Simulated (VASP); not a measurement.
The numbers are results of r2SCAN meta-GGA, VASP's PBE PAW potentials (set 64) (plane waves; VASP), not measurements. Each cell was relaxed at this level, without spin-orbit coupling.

### Question
Which of these comes out without a gap?
A) MgI2, P-3m1 (164)
B) CuZn, Pm-3m (221)
C) Se, P3_121 (152)
D) Mg3Sb2, P-3m1 (164)

### Answer
B, CuZn, Pm-3m (221). The others have gaps of 1.32 eV (Se, P3_121 (152)), 0.56 eV (Mg3Sb2, P-3m1 (164)), 4.20 eV (MgI2, P-3m1 (164)).
